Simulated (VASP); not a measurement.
Data:

```yaml
crystal:
  lattice:
    - [0.00000, 3.23823, 3.23823]
    - [3.23823, 0.00000, 3.23823]
    - [3.23823, 3.23823, 0.00000]
  atoms:
    - { symbol: Sn, position: [0.00000, 0.00000, 0.00000] }
    - { symbol: Sn, position: [0.25000, 0.25000, 0.25000] }
```

Level of theory: LDA (Ceperley-Alder, Perdew-Zunger), VASP's LDA PAW potentials (set 64) (plane waves; VASP). Settings: 520 eV cut-off, Gaussian smearing of 0.050 eV, potentials Sn_d.

Unless said otherwise, spin-orbit coupling is left out, though it shifts the bands of the heavy elements here.

Problem. Estimate the band gap (along the path) with the smallest direct gap where there is one.

Solution. 
```json
{
  "band gap (along the path)": "none (metal, semimetal or under 0.01 eV)"
}
```

The compound is Sn in the diamond structure, grey tin, stable below 13 °C. It was relaxed first.
